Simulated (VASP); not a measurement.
Calculation: PBE GGA, VASP's PBE PAW potentials (set 64) (plane waves; VASP).

VASP ran on this input.

### POSCAR
```
Pt(211) slab
1
    6.8705662287     0.0000000000     0.0000000000
    0.0000000000     2.8048974085     0.0000000000
    0.0000000000     0.0000000000    24.8952367509
Pt
12
Direct
  0.6820007698   0.2500000000   0.3286043998
  0.0076787447   0.7500000000   0.3530505021
  0.3306607528   0.2500000000   0.3791570774
  0.6575996238   0.7500000000   0.4215226847
  0.9999191176   0.2500000000   0.4511335639
  0.3303009956   0.7500000000   0.4824109462
  0.6696990044   0.2500000000   0.5175890538
  0.0000808824   0.7500000000   0.5488664361
  0.3424003762   0.2500000000   0.5784773153
  0.6693392472   0.7500000000   0.6208429226
  0.9923212553   0.2500000000   0.6469494979
  0.3179992302   0.7500000000   0.6713956002
```

INCAR:
```
# general
SYSTEM =Pt(211) slab
PREC   =Normal
ENCUT  =400
LREAL  =.False.
LASPH  =.True.

# electronic loop
EDIFF  =1E-6
NELM   =100
NELMIN =4
ALGO   =Normal
LMAXMIX=6

# smearing
ISMEAR =1
SIGMA  =0.1

# functional
GGA    =PE

# output
LWAVE  =.False.
LCHARG =.False.
LORBIT =11
LVHAR  =.True.

# other
LDIPOL =.True.
IDIPOL =3
DIPOL  =0.5 0.5 0.5
```

File KPOINTS:
```
Automatic mesh
0
Gamma
4 10 1
0 0 0
```

POTCAR, in this order: Pt (PBE.64 set). Program: vasp_std. Read from the step before: WAVECAR.

What VASP printed:

### OUTCAR
```
 ion  position               nearest neighbor table
   1  0.682  0.250  0.329-   2 2.71   2 2.71   4 2.71   4 2.71   3 2.72
   2  0.008  0.750  0.353-   3 2.70   3 2.70   1 2.71   1 2.71   5 2.82   5 2.82   4 2.95
   3  0.331  0.250  0.379-   2 2.70   2 2.70   1 2.72   4 2.85   4 2.85   5 2.89   6 2.93   6 2.93
  LATTYP: Found a simple orthorhombic cell.
 ALAT       =     2.8048974085
 B/A-ratio  =     2.4494893139
 C/A-ratio  =     8.8756318415
 Subroutine PRICEL returns:
 Original cell was already a primitive cell.
 Subroutine GETGRP returns: Found  4 space group operations
The static configuration has the point symmetry S_2 .
 The point group associated with its full space group is C_2h.
The dynamic configuration has the point symmetry S_2 .
 Subroutine INISYM returns: Found  4 space group operations
 Subroutine IBZKPT returns following result:
 Found     18 irreducible k-points:

 Following reciprocal coordinates:
            Coordinates               Weight
  0.000000  0.000000  0.000000      1.000000
  0.250000  0.000000  0.000000      2.000000
  0.500000  0.000000  0.000000      1.000000
  0.000000  0.100000  0.000000      2.000000
  0.250000  0.100000  0.000000      4.000000
  0.500000  0.100000  0.000000      2.000000
  0.000000  0.200000  0.000000      2.000000
  0.250000  0.200000  0.000000      4.000000
  0.500000  0.200000  0.000000      2.000000
  0.000000  0.300000  0.000000      2.000000
  0.250000  0.300000  0.000000      4.000000
  0.500000  0.300000  0.000000      2.000000
  0.000000  0.400000  0.000000      2.000000
  0.250000  0.400000  0.000000      4.000000
  0.500000  0.400000  0.000000      2.000000
  0.000000  0.500000  0.000000      1.000000
  0.250000  0.500000  0.000000      2.000000
  0.500000  0.500000  0.000000      1.000000
   k-points           NKPTS =     18   k-points in BZ     NKDIM =     18   number of bands    NBANDS=     72
   number of dos      NEDOS =    301   number of ions     NIONS =     12
...
```

OSZICAR:
```
       N       E                     dE             d eps       ncg     rms          rms(c)
DAV:   1    -0.690980469671E+02   -0.69098E+02   -0.71772E-04  2808   0.148E-01    0.156E-01
DAV:   2    -0.691015128592E+02   -0.34659E-02   -0.14568E-02  2984   0.637E-01    0.699E-01
DAV:   3    -0.690978763877E+02    0.36365E-02   -0.10501E-02  3208   0.524E-01    0.976E-02
DAV:   4    -0.690978195388E+02    0.56849E-04   -0.40797E-04  2808   0.106E-01    0.211E-02
DAV:   5    -0.690978198873E+02   -0.34852E-06   -0.41841E-05  3168   0.277E-02    0.132E-02
DAV:   6    -0.690978192159E+02    0.67136E-06   -0.52906E-06  1856   0.111E-02
   1 F= -.69097819E+02 E0= -.69096604E+02  d E =-.364603E-02
```

File OUTCAR:
```
------------------------ aborting loop because EDIFF is reached ----------------------------------------
  FORCE on cell =-STRESS in cart. coord.  units (eV):
  Direction    XX          YY          ZZ          XY          YZ          ZX
  --------------------------------------------------------------------------------------
  Total       -7.3352369    -10.7795416     -0.4435831      0.0000000      0.0000000     -1.2657558
  in kB      -24.4962131    -35.9985578     -1.4813571      0.0000000      0.0000000     -4.2270244
  external PRESSURE =     -20.6587093 kB  Pullay stress =       0.0000000 kB
  volume of cell :      479.76
      direct lattice vectors                 reciprocal lattice vectors
     6.870566229  0.000000000  0.000000000     0.145548411  0.000000000  0.000000000
     0.000000000  2.804897409  0.000000000     0.000000000  0.356519278  0.000000000
     0.000000000  0.000000000 24.895236751     0.000000000  0.000000000  0.040168327
 POSITION                                       TOTAL-FORCE (eV/Angst)
 -----------------------------------------------------------------------------------
      4.68573      0.70122      8.18068         0.073494      0.000000      0.004187
      0.05276      2.10367      8.78928         0.011340      0.000000     -0.010887
      2.27183      0.70122      9.43921         0.040385      0.000000      0.042981
      4.51808      2.10367     10.49391         0.040361      0.000000      0.013696
      6.87001      0.70122     11.23108         0.056269      0.000000      0.010641
      2.26935      2.10367     12.00973         0.025607      0.000000      0.005037
      4.60121      0.70122     12.88550        -0.025607      0.000000     -0.005037
      0.00056      2.10367     13.66416        -0.056269      0.000000     -0.010641
      2.35248      0.70122     14.40133        -0.040361      0.000000     -0.013696
      4.59874      2.10367     15.45603        -0.040385      0.000000     -0.042981
      6.81781      0.70122     16.10596        -0.011340      0.000000      0.010887
      2.18483      2.10367     16.71455        -0.073494     -0.000000     -0.004187
 -----------------------------------------------------------------------------------
    total drift:                                0.000000     -0.000000      0.000000
  FREE ENERGIE OF THE ION-ELECTRON SYSTEM (eV)
  ---------------------------------------------------
  free  energy   TOTEN  =       -69.0978192159 eV

  energy  without entropy=      -69.0941731885  energy(sigma->0) =      -69.09660387

 total charge

# of ion       s       p       d       tot
------------------------------------------
    1        0.642   0.395   8.042   9.078
    2        0.640   0.475   7.994   9.109
    3        0.629   0.477   7.991   9.097
    4        0.623   0.573   8.017   9.214
    5        0.610   0.545   8.022   9.177
    6        0.615   0.553   8.018   9.186
    7        0.615   0.553   8.018   9.186
    8        0.610   0.545   8.022   9.177
    9        0.623   0.573   8.017   9.214
   10        0.629   0.477   7.991   9.097
   11        0.640   0.475   7.994   9.109
   12        0.642   0.395   8.042   9.078
--------------------------------------------------
tot          7.518   6.036  96.169 109.723
```
(Selected blocks of OUTCAR.)

The run did not end as a converged relaxation.

The cell is a thin slab with vacuum, built from Pt (fcc): (211) face.
